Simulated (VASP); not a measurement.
# MoSeS in VASP: further runs, part 2 of 3

VASP 6.6.1.

### Step 3. Relaxation of cell and atoms, LDA, collinear spin, ferromagnetic start

This run uses another cell than the first one, of 72.50 Å³/atom, 1.142 times its volume.

Input file INCAR:

```
ALGO     = Normal         # electronic algorithm
AMIX     = 0.2          
AMIX_MAG = 0.8          
BMIX     = 1E-4         
BMIX_MAG = 1E-4         
EDIFF    = 1E-6           # SCF threshold, eV
EDIFFG   = -0.01          # ionic threshold
ENCUT    = 600            # plane-wave cutoff, eV
GGA      = CA             # functional
IBRION   = 2              # ionic algorithm
ISIF     = 3              # what is computed and relaxed
ISMEAR   = 0              # smearing method
ISPIN    = 2              # spin polarisation
LASPH    = T              # aspherical terms in the spheres
LATTICE_CONSTRAINTS= .TRUE. .TRUE. .FALSE.
LCHARG   = F              # write CHGCAR
LMAXMIX  = 4              # l up to which the mixer works
LORBIT   = 11             # projections on sites
LREAL    = F              # projectors in reciprocal space
LWAVE    = F              # write WAVECAR
MAGMOM   = 1 0 0          # initial moments
NELM     = 150            # most SCF steps
NSW      = 90             # ionic steps
PREC     = Accurate       # precision mode
SIGMA    = 0.03           # smearing width, eV
```

Input file KPOINTS:

```
k-points
0
Gamma
  12 12 1
```

Input file POSCAR:

```
MoSeS
1.0
    3.4394182400      0.0000000000      0.0000000000
   -1.7197091200      2.9786235700      0.0000000000
    0.0000000000      0.0000000000     21.2290008000
Mo S Se
1 1 1
Direct
    0.0000000000      0.0000000000      0.5000000000
    0.3333333300      0.6666666700      0.5760516400
    0.3333333300      0.6666666700      0.4239483600
```

Potentials or basis: VASP PAW LDA potentials, release 64 (Mo_sv, S, Se).

Started as:

```console
> cat potpaw_LDA.64/Mo_sv/POTCAR potpaw_LDA.64/S/POTCAR potpaw_LDA.64/Se/POTCAR > POTCAR
> mpirun -np 1 vasp_std > vasp.out
```

OUTCAR:

```text
AMIX = 0.2
   AMIX_MAG = 0.8
   EDIFF = 1E-6
   EDIFFG = -0.01
   ENCUT = 600
   GGA = CA
   IBRION = 2
   ISIF = 3
   ISMEAR = 0
   ISPIN = 2
   LASPH = T
   LORBIT = 11
   LREAL = F
   NELM = 150
   NSW = 90
   PREC = Accurate

 ion  position               nearest neighbor table
   1  0.000  0.000  0.500-   2 2.56   3 2.56   2 2.56   3 2.56   2 2.56   3 2.56
   2  0.333  0.667  0.576-   1 2.56   1 2.56   1 2.56
   3  0.333  0.667  0.424-   1 2.56   1 2.56   1 2.56

  LATTYP: Found a hexagonal cell.
 ALAT       =     3.4394182400
 C/A-ratio  =     6.1722649933

  Lattice vectors:

 A1 = (   3.4394182400,   0.0000000000,   0.0000000000)
 A2 = (  -1.7197091200,   2.9786235700,   0.0000000000)
 A3 = (   0.0000000000,   0.0000000000,  21.2290008000)

Analysis of symmetry for initial positions (statically):
=====================================================================
 Subroutine PRICEL returns:
 Original cell was already a primitive cell.

 Routine SETGRP: Setting up the symmetry group for a
 hexagonal supercell.

 Subroutine GETGRP returns: Found  6 space group operations
 (whereof  6 operations were pure point group operations)
 out of a pool of 24 trial point group operations.

The static configuration has the point symmetry C_3v.

Analysis of symmetry for dynamics (positions and initial velocities):
=====================================================================
 Subroutine PRICEL returns:
 Original cell was already a primitive cell.

 Routine SETGRP: Setting up the symmetry group for a
 hexagonal supercell.

 Subroutine GETGRP returns: Found  6 space group operations
 (whereof  6 operations were pure point group operations)
 out of a pool of 24 trial point group operations.

The dynamic configuration has the point symmetry C_3v.

Analysis of structural, dynamic, and magnetic symmetry:
=====================================================================
 Subroutine PRICEL returns:
 Original cell was already a primitive cell.
[... 155 lines left out ...]
  free energy    TOTEN  =       -22.70705055 eV

  energy without entropy =      -22.70705055  energy(sigma->0) =      -22.70705055

------------------------ aborting loop because EDIFF is reached ----------------------------------------

  FORCE on cell =-STRESS in cart. coord.  units (eV):
  Direction    XX          YY          ZZ          XY          YZ          ZX
  --------------------------------------------------------------------------------------
  -------------------------------------------------------------------------------------
  Total       -7.2916888     -7.2916888     -4.3572624      0.0000000      0.0000000      0.0000000
  in kB      -53.7166035    -53.7166035    -32.0991940      0.0000000      0.0000000      0.0000000
  external PRESSURE =     -46.5108003 kB  Pullay stress =       0.0000000 kB
[... 96 lines left out ...]
  FREE ENERGIE OF THE ION-ELECTRON SYSTEM (eV)
  ---------------------------------------------------
  free  energy   TOTEN  =       -23.4022128040 eV

  energy  without entropy=      -23.4022128040  energy(sigma->0) =      -23.40221280

[... ionic steps 4 to 9 ...]

--------------------------------------- Ionic step       10  -------------------------------------------

 number of electron      26.0000000 magnetization      -0.0000000

 number of electron      26.0000000 magnetization       0.0000000
[... 75 lines left out ...]
 number of electron      26.0000000 magnetization      -0.0000000

 number of electron      26.0000000 magnetization       0.0000000

 Free energy of the ion-electron system (eV)
  ---------------------------------------------------
  ext. energy  EPLUGINS =         0.00000000
  ---------------------------------------------------
  free energy    TOTEN  =       -23.41698910 eV

  energy without entropy =      -23.41698910  energy(sigma->0) =      -23.41698910

 E-fermi :  -1.8512     XC(G=0):  -3.7996

 val. band max:       -2.1622261831   @ k =   0.3333   0.3333   0.0000
 cond. band min:      -0.4122186529   @ k =   0.3333   0.3333   0.0000
 fundamental gap:      1.7500075302
 Fermi energy:        -1.8512035307

 spin component 1

 k-point     1 :       0.0000    0.0000    0.0000
  band No.  band energies     occupation
      1     -62.5311      1.00000
      2     -36.9275      1.00000
      3     -36.6587      1.00000
      4     -36.6587      1.00000
      5     -16.5747      1.00000
      6     -15.1535      1.00000
[... 375 lines left out ...]
      4     -36.8373      1.00000
      5     -14.2891      1.00000
      6     -13.9903      1.00000
[... 10 lines left out ...]
     17       2.8188      0.00000
     18       4.9250      0.00000
 Fermi energy:        -1.8512035307

 spin component 2

 k-point     1 :       0.0000    0.0000    0.0000
  band No.  band energies     occupation
      1     -62.5311      1.00000
      2     -36.9275      1.00000
      3     -36.6587      1.00000
      4     -36.6587      1.00000
      5     -16.5747      1.00000
      6     -15.1535      1.00000
[... 418 lines left out ...]
  FREE ENERGIE OF THE ION-ELECTRON SYSTEM (eV)
  ---------------------------------------------------
  free  energy   TOTEN  =       -23.4169890993 eV

  energy  without entropy=      -23.4169890993  energy(sigma->0) =      -23.41698910

 reached required accuracy - stopping structural energy minimisation

 total charge

# of ion       s       p       d       tot
------------------------------------------
    1        2.294   6.218   4.021  12.534
    2        1.359   2.342   0.000   3.701
    3        1.484   2.351   0.070   3.905
--------------------------------------------------
tot          5.137  10.912   4.091  20.140

 magnetization (x)

# of ion       s       p       d       tot
------------------------------------------
    1        0.000  -0.000   0.000   0.000
    2       -0.000  -0.000   0.000  -0.000
    3        0.000  -0.000  -0.000  -0.000
--------------------------------------------------
tot          0.000  -0.000   0.000  -0.000
```

OSZICAR:

```text
N       E                     dE             d eps       ncg     rms          rms(c)
DAV:   1     0.161247956329E+03    0.16125E+03   -0.13489E+04  1896   0.122E+03
DAV:   2    -0.114424243448E+02   -0.17269E+03   -0.17007E+03  1846   0.249E+02
DAV:   3    -0.239948602525E+02   -0.12552E+02   -0.12483E+02  1790   0.609E+01
[... 122 lines left out ...]
       N       E                     dE             d eps       ncg     rms          rms(c)
DAV:   1    -0.234170333149E+02   -0.41064E-04   -0.12109E-03  1420   0.345E-01    0.774E-02
DAV:   2    -0.234170050805E+02    0.28234E-04   -0.11183E-04  1436   0.871E-02    0.327E-02
DAV:   3    -0.234169938192E+02    0.11261E-04   -0.53348E-05  1516   0.428E-02    0.189E-02
DAV:   4    -0.234169895073E+02    0.43119E-05   -0.26515E-05  1692   0.390E-02    0.675E-03
DAV:   5    -0.234169890993E+02    0.40799E-06   -0.55653E-06  1452   0.163E-02
  12 F= -.23416989E+02 E0= -.23416989E+02  d E =-.949994E-04  mag=    -0.0000
```

CONTCAR:

```text
MoSeS
   1.00000000000000
     3.1847589101214520    0.0000000000000000    0.0000000000000000
    -1.5923794550607260    2.7580821210319724    0.0000000000000000
     0.0000000000000000    0.0000000000000000   21.2290008000000014
  Mo              S               Se
     1     1     1
Direct
     0.0000000000000000    0.0000000000000000    0.5027565616381371
     0.3333333300000021    0.6666666699999979    0.5742520026552880
     0.3333333300000021    0.6666666699999979    0.4229914357065749

  0.00000000E+00  0.00000000E+00  0.00000000E+00
  0.00000000E+00  0.00000000E+00  0.00000000E+00
  0.00000000E+00  0.00000000E+00  0.00000000E+00
```

Wall time 29 min (1 thread of Intel Xeon Platinum 8175M at 2.50GHz (Skylake/Cascade Lake), shared host); peak memory 0.43 GiB.

What came out:

```yaml
Free_energy: -23.4170 eV
Relaxed_volume: 62.16 Å³/atom
Relaxed_cell: a = 3.185 Å, b = 3.185 Å, c = 21.229 Å, α = 90.00°, β = 90.00°, γ = 120.00°
Space_group_after_relaxing_to_0.05_Å: P3m1 (No. 156)
Energy_gained_by_relaxing: 236.6 meV/atom
Ionic_steps: 12
Largest_force_after_relaxing: 0.007 eV/Å
Band_gap_on_the_k_mesh: 1.75 eV, direct
Net_moment: 0.00 μB per cell
Valence_electrons_inside_the_program's_atomic_spheres: Mo 12.53; S 3.70; Se 3.90
```

Forces on the atoms (eV/Å):
```
Mo   0.000  0.000  0.002
S    0.000  0.000  0.005
Se   0.000  0.000 -0.007
```

The path:
| step | energy change (eV) | largest force (eV/Å) | pressure (GPa) | volume (Å³) |
| --- | --- | --- | --- | --- |
| 1 | 0.0000 | 2.2510 | -4.65 | 217.49 |
| 2 | -0.1798 | 3.5393 | 7.46 | 169.47 |
| 3 | -0.6952 | 0.5579 | 0.23 | 189.18 |
| 4 | -0.6954 | 0.5830 | 0.35 | 188.63 |
| 5 | -0.7057 | 0.3475 | 0.00 | 187.82 |
| 6 | -0.7057 | 0.3081 | 0.03 | 187.88 |
| 7 | -0.7098 | 0.0573 | -0.09 | 186.60 |
| 8 | -0.7098 | 0.0292 | -0.05 | 186.70 |
| 9 | -0.7098 | 0.0175 | -0.06 | 186.74 |
| 10 | -0.7099 | 0.0228 | 0.03 | 186.25 |
| 11 | -0.7099 | 0.0112 | 0.02 | 186.40 |
| 12 | -0.7099 | 0.0069 | 0.00 | 186.47 |

Final structure:
```
Mo S Se
1.0
     3.18476    0.00000    0.00000
    -1.59238    2.75808    0.00000
     0.00000    0.00000   21.22900
Mo S Se
1 1 1
Direct
  0.00000 0.00000 0.50276
  0.33333 0.66667 0.57425
  0.33333 0.66667 0.42299
```

### Step 4. Relaxation of cell and atoms, LDA, collinear spin, ferromagnetic start

This run uses another cell than the first one, of 62.16 Å³/atom, 0.979 times its volume.

INCAR: that of step 3 with these lines changed.

```diff
@@ -5,4 +5,4 @@
 BMIX_MAG = 1E-4         
-EDIFF    = 1E-6           # SCF threshold, eV
-EDIFFG   = -0.01          # ionic threshold
+EDIFF    = 1E-7           # SCF threshold, eV
+EDIFFG   = -0.005         # ionic threshold
 ENCUT    = 600            # plane-wave cutoff, eV
```

KPOINTS is that of step 3.

Input file POSCAR:

```
MoSeS                                   
1.0
    3.1847589101      0.0000000000      0.0000000000
   -1.5923794551      2.7580821210      0.0000000000
    0.0000000000      0.0000000000     21.2290008000
  Mo              S               Se            
     1     1     1
Direct
     0.0000000000000000    0.0000000000000000    0.5027565616381371
     0.3333333300000021    0.6666666699999979    0.5742520026552880
     0.3333333300000021    0.6666666699999979    0.4229914357065749
```

Started as:

```console
> cat potpaw_LDA.64/Mo_sv/POTCAR potpaw_LDA.64/S/POTCAR potpaw_LDA.64/Se/POTCAR > POTCAR
> mpirun -np 1 vasp_std > vasp.out
```

It took 11 min on 1 thread of Intel Xeon Platinum 8175M at 2.50GHz (Skylake/Cascade Lake), shared host; peak memory 0.4 GiB.

Results (log left out):

```yaml
Free_energy: -23.4152 eV
Relaxed_volume: 62.12 Å³/atom
Relaxed_cell: a = 3.184 Å, b = 3.184 Å, c = 21.229 Å, α = 90.00°, β = 90.00°, γ = 120.00°
Space_group_after_relaxing_to_0.05_Å: P3m1 (No. 156)
Energy_gained_by_relaxing: 0.0 meV/atom
Ionic_steps: 5
Band_gap_on_the_k_mesh: 1.75 eV, direct
Net_moment: 0.00 μB per cell
Valence_electrons_inside_the_program's_atomic_spheres: Mo 12.53; S 3.70; Se 3.90
```

Final structure:
```cif
data_structure
_symmetry_space_group_name_H-M 'P 1'
_symmetry_Int_Tables_number 1
_cell_length_a 3.1838
_cell_length_b 3.1838
_cell_length_c 21.2290
_cell_angle_alpha 90.000
_cell_angle_beta 90.000
_cell_angle_gamma 120.000
_cell_volume 186.36
loop_
_atom_site_label
_atom_site_type_symbol
_atom_site_fract_x
_atom_site_fract_y
_atom_site_fract_z
_atom_site_occupancy
Mo1 Mo 0.00000 0.00000 0.50276 1
S1 S 0.33333 0.66667 0.57428 1
Se1 Se 0.33333 0.66667 0.42296 1
```

Levels at points of the mesh, in eV from the valence-band top:
Spin up:
```csv
k point,band 9,band 10,band 11,band 12,band 13,band 14,band 15,band 16,band 17,band 18
"(0.00, 0.00, 0.00)",-2.48,-2.02,-1.14,-1.14,-0.10,3.02,3.02,3.40,3.40,5.05
"(0.50, 0.00, 0.00)",-4.00,-3.02,-1.92,-0.62,-0.61,2.30,2.70,3.83,4.44,5.93
```
Spin down:
```tsv
k point	band 10	band 11	band 12	band 13	band 14	band 15	band 16	band 17
(0.00, 0.00, 0.00)	-2.02	-1.14	-1.14	-0.10	3.02	3.02	3.40	3.40
(0.50, 0.00, 0.00)	-3.02	-1.92	-0.62	-0.61	2.30	2.70	3.83	4.44
```

[end of part 2 of 3]
